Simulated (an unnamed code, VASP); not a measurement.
## SiO2 (P3_121) in two plane-wave programs

Aim: how closely do two programs agree when they are given the same cell, functional and k mesh? The cell is taken from a series of runs on this material, whose earlier steps may have relaxed, scaled, displaced or heated it; both programs get it as it stands.

Program: the unnamed code. Level of theory: plane waves, with VASP 6.6.1 beside it; PBE. Results are calculated unless marked as measured.

## Step 1: Set-up

It takes space group P3_121 (No. 152, trigonal). Conventional cell: a = 5.021 Å, b = 5.021 Å, c = 5.509 Å, α = 90.00°, β = 90.00°, γ = 120.00°. Nearest to Si lie 4 O at 1.63 Å. O has 2 Si at 1.63 Å nearest. Farther neighbours and most contacts between anions are not listed.

Structure file:

```xyz
9
Lattice="5.0210 0.0000 0.0000 -2.5105 4.3483 0.0000 0.0000 0.0000 5.5095" Properties=species:S:1:pos:R:3 pbc="T T T"
Si    2.3930    0.0000    1.8365
Si   -1.1965    2.0724    3.6730
Si    1.3140    2.2760    0.0000
O     1.4394    1.1116    1.1312
O     3.3386    0.6908    2.9677
O     2.7535    2.5460    4.8042
O     0.2430    1.8024    4.3783
O    -1.0711    3.2367    2.5418
O     0.8281    3.6576    0.7053
```

## Step 2: VASP: single point, PBE, pair 1

A single point takes one fixed geometry, so differences don't come from the geometry; what else differs is listed under the comparison.

Lines of VASP's logs that name or quote its potential files are left out.

INCAR

```
SYSTEM = SiO2
PREC = Accurate
ENCUT = 520
EDIFF = 1E-06
NELM = 120
ISMEAR = -1
SIGMA = 0.01
LREAL = .FALSE.
ALGO = Normal
GGA = PE
NBANDS = 33
LORBIT = 11
LWAVE = .FALSE.
LCHARG = .FALSE.
ISIF = 2
LASPH = .TRUE.
GGA_COMPAT = .FALSE.
EFERMI = MIDGAP
KPAR = 4
```

POSCAR

```
SiO2
1.0
    5.0210274266      0.0000000000      0.0000000000
   -2.5105137133      4.3483373046      0.0000000000
    0.0000000000      0.0000000000      5.5094760391
Si O
3 6
Direct
    0.4765873336      0.0000000000      0.3333333333
    0.0000000000      0.4765873336      0.6666666667
    0.5234126664      0.5234126664      0.0000000000
    0.4144977159      0.2556354079      0.2053160591
    0.7443645921      0.1588623080      0.5386493924
    0.8411376920      0.5855022841      0.8719827257
    0.2556354079      0.4144977159      0.7946839409
    0.1588623080      0.7443645921      0.4613506076
    0.5855022841      0.8411376920      0.1280172743
```

KPOINTS

```
Automatic mesh
0
Gamma
7 7 5
0 0 0
```

Potentials, in the order of the species: Si and O (PBE family, release 64).

Run with:

```console
$ mpirun -np 4 vasp_std
```

Numbers of over 12 decimals in the logs are rounded to 6 here.

Log:

```text
[banner, memory and clock lines left out]
running    4 mpi-ranks, on    1 nodes
 distrk:  each k-point on    1 cores,    4 groups
 distr:  one band on    1 cores,    1 groups

 POSCAR found type information on POSCAR SiO
 POSCAR found :  2 types and       9 ions
 LDA part: xc-table for (Slater+PW92), standard interpolation
 POSCAR, INCAR and KPOINTS ok, starting setup
 FFT: planning ... GRIDC
 FFT: planning ... GRID_SOFT
 FFT: planning ... GRID
 WAVECAR not read
 entering main loop
       N       E                     dE             d eps       ncg     rms          rms(c)
DAV:   1     0.287643469513E+03    0.28764E+03   -0.25096E+04  2112   0.134E+03
DAV:   2    -0.610525461055E+02   -0.34870E+03   -0.33802E+03  2719   0.309E+02
DAV:   3    -0.803525516920E+02   -0.19300E+02   -0.19218E+02  2680   0.775E+01
DAV:   4    -0.805744544244E+02   -0.22190E+00   -0.22168E+00  2624   0.931E+00
DAV:   5    -0.805779650405E+02   -0.35106E-02   -0.35090E-02  2640   0.115E+00    0.248E+01
DAV:   6    -0.711007633172E+02    0.94772E+01   -0.36656E+01  2476   0.322E+01    0.117E+01
DAV:   7    -0.711291762141E+02   -0.28413E-01   -0.97343E-01  2600   0.491E+00    0.431E+00
DAV:   8    -0.711314438369E+02   -0.22676E-02   -0.43851E-02  2606   0.161E+00    0.165E+00
DAV:   9    -0.711437830739E+02   -0.12339E-01   -0.24989E-02  2416   0.116E+00    0.342E-01
DAV:  10    -0.711455308866E+02   -0.17478E-02   -0.36897E-03  2624   0.323E-01    0.104E-01
DAV:  11    -0.711454497471E+02    0.81139E-04   -0.10305E-03  2616   0.187E-01    0.169E-02
DAV:  12    -0.711454583830E+02   -0.86359E-05   -0.26774E-05  2624   0.304E-02    0.168E-02
DAV:  13    -0.711454604760E+02   -0.20930E-05   -0.12669E-05  2520   0.196E-02    0.364E-03
DAV:  14    -0.711454610811E+02   -0.60505E-06   -0.48398E-07  1880   0.417E-03
   1 F= -.71145461E+02 E0= -.71145461E+02  d E =0.000000E+00
```

Parts of OUTCAR (step 2):

```text
ion  position               nearest neighbor table
   1  0.477  0.000  0.333-   4 1.63   8 1.63   9 1.63   5 1.63   3 3.12   3 3.12   2 3.12   2 3.12

  LATTYP: Found a hexagonal cell.
 ALAT       =     5.0210274266
 C/A-ratio  =     1.0972806103

 Subroutine GETGRP returns: Found  6 space group operations
 (whereof  2 operations were pure point group operations)

The static configuration has the point symmetry C_2 .
 The point group associated with its full space group is D_3 .

 Found     32 irreducible k-points:

   k-points           NKPTS =     32   k-points in BZ     NKDIM =     32   number of bands    NBANDS=     33

   dimension x,y,z NGX =    40 NGY =   40 NGZ =   42
   dimension x,y,z NGXF=    80 NGYF=   80 NGZF=   84

   ENCUT  =  520.0 eV  38.22 Ry    6.18 a.u.   9.34  9.34 10.24*2*pi/ulx,y,z

   NELECT =      48.0000    total number of electrons

 k-points in reciprocal lattice and weights: Automatic mesh
   0.00000000  0.00000000  0.00000000       0.004
   0.14285714  0.00000000  0.00000000       0.024
   0.28571429  0.00000000  0.00000000       0.024
   0.42857143  0.00000000  0.00000000       0.024
   0.14285714  0.14285714  0.00000000       0.024
   0.28571429  0.14285714  0.00000000       0.049
   0.42857143  0.14285714  0.00000000       0.024
   0.28571429  0.28571429  0.00000000       0.024
   0.00000000  0.00000000  0.20000000       0.008
[...]
0.42857143  0.14285714  0.40000000       0.049
   0.28571429  0.28571429  0.40000000       0.049

 average (electrostatic) potential at core
       1 -87.0859       2 -87.0859       3 -87.0859       4 -72.8634       5 -72.8634
       6 -72.8634       7 -72.8634       8 -72.8634       9 -72.8634

 E-fermi :   3.4694

 k-point     1 :       0.0000    0.0000    0.0000
  band No.  band energies     occupation
    ...
     20      -0.3127      2.00000
     21      -0.3127      2.00000
     22       0.1331      2.00000
     23       0.2986      2.00000
     24       0.2986      2.00000
     25       6.3133      0.00000
     26       9.7053      0.00000
     27       9.7053      0.00000
     28       9.9683      0.00000
     29       9.9683      0.00000
    ...

 k-point     2 :       0.1429    0.0000    0.0000
  band No.  band energies     occupation
    ...
     20      -0.3656      2.00000
     21      -0.3281      2.00000
     22       0.0250      2.00000
     23       0.3586      2.00000
     24       0.3811      2.00000
     25       6.6170      0.00000
     26       9.6047      0.00000
     27       9.6738      0.00000
     28      10.0832      0.00000
     29      10.1266      0.00000
    ...

 k-point     3 :       0.2857    0.0000    0.0000
  band No.  band energies     occupation
    ...
     20      -0.4284      2.00000
     21      -0.3346      2.00000
     22      -0.1428      2.00000
     23       0.3955      2.00000
     24       0.5196      2.00000
     25       7.3797      0.00000
     26       9.5740      0.00000
     27       9.7165      0.00000
     28      10.2571      0.00000
     29      10.4460      0.00000
    ...

  Total        0.0826929      0.0826929      0.1083702      0.0000000      0.0000000      0.0000000
  in kB        1.1014188      1.1014188      1.4434259      0.0000000      0.0000000      0.0000000
  external PRESSURE =       1.2154211 kB  Pullay stress =       0.0000000 kB

  energy-cutoff  :      520.00
  volume of cell :      120.29
      direct lattice vectors                 reciprocal lattice vectors
     5.021027427  0.000000000  0.000000000     0.199162425  0.114986480  0.000000000
    -2.510513713  4.348337305  0.000000000     0.000000000  0.229972960  0.000000000
     0.000000000  0.000000000  5.509476039     0.000000000  0.000000000  0.181505463

 POSITION                                       TOTAL-FORCE (eV/Angst)
 -----------------------------------------------------------------------------------
      2.39296      0.00000      1.83649        -0.011102      0.000000     -0.000000
     -1.19648      2.07236      3.67298         0.005551     -0.009615     -0.000000
      1.31403      2.27597      0.00000         0.005551      0.009615     -0.000000
      1.43943      1.11159      1.13118         0.007225      0.003857     -0.002516
      3.33865      0.69079      2.96768        -0.006953      0.004328     -0.002516
      2.75346      2.54596      4.80417        -0.000272     -0.008185     -0.002516
      0.24295      1.80238      4.37829        -0.000272      0.008185      0.002516
     -1.07109      3.23675      2.54180         0.007225     -0.003857      0.002516
      0.82814      3.65755      0.70531        -0.006953     -0.004328      0.002516
 -----------------------------------------------------------------------------------
    total drift:                                0.000000     -0.000001      0.000000

  FREE ENERGIE OF THE ION-ELECTRON SYSTEM (eV)
  ---------------------------------------------------
  free  energy   TOTEN  =       -71.1454610811 eV

  energy  without entropy=      -71.1454610811  energy(sigma->0) =      -71.14546108

 total charge
# of ion       s       p       d       tot
------------------------------------------
    1        0.636   0.976   0.000   1.613
    2        0.636   0.976   0.000   1.613
    3        0.636   0.976   0.000   1.613
    4        1.547   3.688   0.000   5.235
    5        1.547   3.688   0.000   5.235
    6        1.547   3.688   0.000   5.235
    7        1.547   3.688   0.000   5.235
    8        1.547   3.688   0.000   5.235
    9        1.547   3.688   0.000   5.235
--------------------------------------------------
tot         11.191  25.058   0.000  36.249

[... 3 further parts left out ...]
```

The run ends at a pressure of 0.12 GPa, with forces up to 0.011 eV/Å.

## Step 3: unnamed code: single point, PBE, pair 1

The unnamed code runs on its default PAW (the set named soft_2) files.

The same cell, functional, mesh and smearing now go to the unnamed code.

input.yaml

```yaml
crystal:
  lattice:
    - [5.0210274266, 0.0, 0.0]
    - [-2.5105137133, 4.3483373046, 0.0]
    - [0.0, 0.0, 5.5094760391]
  atoms:
    - { symbol: Si, position: [0.4765873336, 0.0, 0.3333333333] }
    - { symbol: Si, position: [0.0, 0.4765873336, 0.6666666667] }
    - { symbol: Si, position: [0.5234126664, 0.5234126664, 0.0] }
    - { symbol: O, position: [0.4144977159, 0.2556354079, 0.2053160591] }
    - { symbol: O, position: [0.7443645921, 0.158862308, 0.5386493924] }
    - { symbol: O, position: [0.841137692, 0.5855022841, 0.8719827257] }
    - { symbol: O, position: [0.2556354079, 0.4144977159, 0.7946839409] }
    - { symbol: O, position: [0.158862308, 0.7443645921, 0.4613506076] }
    - { symbol: O, position: [0.5855022841, 0.841137692, 0.1280172743] }
basis:
  ecutwfc: 420
  xc_grid: 2
hamiltonian:
  xc: pbe
kpoints:
  mp_grid: { grid: [7, 7, 5] }
scf:
  occupations: { method: fermi_dirac, width: 0.01 }
  max_iter: 80
```

Run with:

```console
$ dft run input.yaml --threads 4 --pin off --max-ram 18841MiB --backend cpu --events-out ev --progress --plain --runs-dir out
```

Log:

```text
Engine: dft, aarch64-unknown-linux-gnu
Pseudopotentials: kind: paw
Pseudopotential: Si, paw, valence charge 4, recommended cutoff 420 eV (normal), Si.paw
Pseudopotential: O, paw, valence charge 6, recommended cutoff 420 eV (normal), O.paw
Functional definition: PBE
  parameter kappa = 0.804
  parameter beta = 0.066725
  exchange = pbe_x(kappa = kappa, mu = beta*pi^2/3)
  correlation = pbe_c(beta = beta)
Crystal: 9 atoms, lattice volume = 120.289 Å³
Basis set: ecut = 420 eV, 2365 PW (Γ), exchange–correlation on 72×72×80 points (8 copies of the dense FFT grid, shifted against one another)
Bands: 33, of which v1, the nominal top of the filled ones, is band 24 counted from 1 (23 counted from 0)
Symmetry: 6 space group operations
Space group: P3121 (ITA 152), of the structure as read, at distance tolerance 4.9e-5 Å
k-points: 32 of 245 (time reversal used)
Non-local potential: Si, projectors of the file, l = 0: 2, l = 1: 2, l = 2: 2
Non-local potential: O, projectors of the file, l = 0: 2, l = 1: 2, l = 2: 1
PAW form: soft (Blöchl's): semilocal exchange-correlation on the pseudo side does not see the compensation charge
PAW one-centre angular grid: Si, 110 points (default); XC on 64 Gauss nodes
PAW one-centre angular grid: O, 110 points (default); XC on 64 Gauss nodes
Initial density: superposition of atomic densities (neutral atoms: chi_scale 0, normalization atom), corrected by the library's trained network
Initial wavefunctions: pseudopotential atomic-orbital guess
Functional: x = pbe(κ = 0.804, μ = 0.219515), c = pbe(β = 0.066725)
SCF iter   1: F=—  HF=-5322.218530 eV  |F-HF|=—  |Δ(HF+E_count)|=         —  Δρ=1.45e-3  dr2=1.43e-3  ethr=1.77e-3  ⟨swp⟩=7.1  Hψ=5585  notcnv=0
preconditioner: auto → Resta (q_TF=auto, 2.341 Å⁻¹)  ε∞=3.0  [insulator: Δε(μ)=5.681 eV  Ē_g=16.647 eV  σ=0.010 eV  W_gap=1.00  n_scr=22 (ndim 8)  ℏωp=23.5 eV  f_vac=0.149  D(μ)=0.00/eV (n_scr^D=0)  ε∞_Penn≈3.0]
SCF iter   2: F=—  HF=-5322.221652 eV  |F-HF|=—  |Δ(HF+E_count)|=   3.12e-3  Δρ=5.64e-4  dr2=1.67e-4  ethr=2.98e-6  ⟨swp⟩=3.9  Hψ=3003  notcnv=0  defer=71
SCF iter   3: F=—  HF=-5322.222134 eV  |F-HF|=—  |Δ(HF+E_count)|=   4.82e-4  Δρ=1.81e-4  dr2=2.17e-5  ethr=3.47e-7  ⟨swp⟩=2.3  Hψ=1833  notcnv=0  defer=39
automatic band count: iteration 3 solves 32 bands in place of 33: the levels show a gap, and the empty bands left out lie too high to hold charge; the band table lists the bands solved (type scf.n_extra_bands for more)
SCF iter   4: F=—  HF=-5322.222197 eV  |F-HF|=—  |Δ(HF+E_count)|=   6.33e-5  Δρ=3.34e-5  dr2=1.57e-6  ethr=4.53e-8  ⟨swp⟩=2.0  Hψ=1738  notcnv=0  defer=39
SCF iter   5: F=—  HF=-5322.222199 eV  |F-HF|=—  |Δ(HF+E_count)|=   2.12e-6  Δρ=2.09e-5  dr2=3.84e-7  ethr=3.28e-9  ⟨swp⟩=2.0  Hψ=1622  notcnv=0  defer=39
SCF iter   6: F=-5322.222200 eV  HF=-5322.222200 eV  |F-HF|=2.29e-8  |Δ(HF+E_count)|=   1.46e-7  Δρ=3.07e-6  dr2=1.13e-8  ethr=2.51e-10  ⟨swp⟩=3.0  Hψ=2331  notcnv=0
SCF 1 converged in 6 iterations: F = -5322.222200 eV  dr2 = 1.13e-8
  greatest PAW one-centre occupation: 0.861 electrons in one spin orbital (limit 2), on the O atom at site 8 (counted from 0), in its partial waves of l = 0
SCF converged after 6 iterations
Free energy (F): -5322.222200 eV
Harris-Foulkes:  -5322.222200 eV  (|F-HF|=2.29e-8)
Internal energy: -5322.222200 eV  (E = F + TS)
E sigma→0 (E₀):  -5322.222200 eV
Fermi energy:    4.841260 eV
--- Per-component energies (eV) ---
  E_band       = -228.938154
  E_kinetic    = 1204.112288
  E_local      = -3056.140875  (includes V_loc(G=0)·N_el)
  E_nonlocal   = 359.391375
  E_hartree    = 1101.433270
  E_xc         = -611.708276
  E_vxc        = -709.888223  (∫ρ·V_xc dr)
  E_paw        = -2493.283079  (= ΣΔE_a)
  E_vpaw       = -229.297646  (= ΣTr[D̂ρ^β])
  E_aug_tail   = 0.015606  (compensation charges beyond the density's cutoff)
  E_ewald      = -1826.042508
  E_smearing   = -0.000000  (= −TS)
  E_closure    = -0.000000  (closes the sum)
  Σ components = -5322.222200   (vs F -5322.222200, Δ=0.00e0)
```

The job ended after 5 s (4 threads of Arm Neoverse V1, shared host; peak memory 0.41 GiB).

Reading the cycles: dr2 is the Hartree energy of the density residual (eV), the measure of convergence; HF is the Harris–Foulkes estimate of the energy, which meets the free energy F at convergence.

## Step 4: Differences

Known differences besides the potentials themselves: the cutoff is 420 eV in the unnamed code and 520 eV in VASP. Total energies have different zeros and are not compared.

The two programs side by side:

| quantity | unnamed code | VASP | difference |
| --- | --- | --- | --- |
| gap on the k mesh (eV) | 5.688 | 5.688 | +0.001 |

A gap on the mesh is an upper bound, since the band edges may lie between its points.

(Continued in part 2 of 2.)

[Lines on the potential files, build, host, timing and source positions are cut from VASP's logs without a mark.]

[Logs are printed without paths, hosts, clocks, repeated set-up lines and the standing remarks that a program may print on its own settings, such as how far it seeks lower states.]

[Hosts, paths, dates, database ids (printed as entryN), source tags and the programs' standing remarks are cut or masked in the printed files.]

[VASP runs that did not converge can be left out without a line of their own.]
